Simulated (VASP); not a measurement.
A cell of CoAl (CsCl type) near equilibrium:

```
AlCo
1.0
    2.84983     0.00000     0.00000
    0.00000     2.84983     0.00000
    0.00000     0.00000     2.84983
Al Co
1 1
Direct
  0.50000   0.50000   0.50000
  0.00000   0.00000   0.00000
```

All values below come from PBE GGA, VASP's PBE PAW potentials (set 64) (plane waves; VASP).

```
run               ΔE (meV/atom)   σxx   σyy   σzz  largest shear component, with its sign (GPa)  largest force (eV/Å)
----------------  -------------  ----  ----  ----  --------------------------------------------  --------------------
as it is                    0.0  0.32  0.32  0.32                                          0.00                 0.000
after one change            1.1  0.36  0.33  0.36                                          0.00                 0.183
```
Stress is in GPa, positive when the cell is compressed.

Q: What was changed between the two runs?
(A) isotropic strain of +2.0 %
(B) atom 1 (Al) moved by 0.025 Å along y
(C) atom 2 (Co) moved by -0.100 Å along x
(D) biaxial strain of +2.0 % in the xz plane

A: B, atom 1 (Al) moved by 0.025 Å along y

The compound is CoAl in the CsCl type structure. The run is not spin-polarised, so no magnetic state was tried.
